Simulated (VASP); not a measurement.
Calculation: PBEsol GGA, VASP's PBE PAW potentials (set 64) (plane waves; VASP). For the alloy's cell: Run with 520 eV cut-off, 8×8×8 Γ-centred mesh, tetrahedra with Blöchl corrections, potentials Ti_sv N Hf_pv.

```
end member       E (eV/atom)  V (Å³/atom)  gap (eV)
---------------  -----------  -----------  --------
HfN (rock salt)     -11.4965        11.32      0.00
TiN (rock salt)     -10.3905         9.30      0.00
```

An ordered cell with a fraction 0.75 of the second end member relaxes to

```yaml
crystal:
  lattice:
    - [4.29749, 0.00000, 0.00000]
    - [0.00000, 4.29749, 0.00000]
    - [0.00000, 0.00000, 4.29749]
  atoms:
    - { symbol: Ti, position: [0.00000, 0.00000, 0.00000] }
    - { symbol: Ti, position: [0.50000, 0.50000, 0.00000] }
    - { symbol: Ti, position: [0.50000, 0.00000, 0.50000] }
    - { symbol: N, position: [0.50000, 0.50000, 0.50000] }
    - { symbol: N, position: [0.00000, 0.00000, 0.50000] }
    - { symbol: N, position: [0.00000, 0.50000, 0.00000] }
    - { symbol: N, position: [0.50000, 0.00000, 0.00000] }
    - { symbol: Hf, position: [0.00000, 0.50000, 0.50000] }
```

Unless said otherwise, spin-orbit coupling is left out, though it shifts the bands of the heavy elements here.

**Question.** Estimate the mixing energy, the deviation from a linear volume and the gap.

**Answer.** Its energy is -10.6351 eV/atom, so the mixing energy is 32 meV/atom. The volume of 9.92 Å³/atom lies +1.2 % from the linear mean. The cell is without a gap at this level.
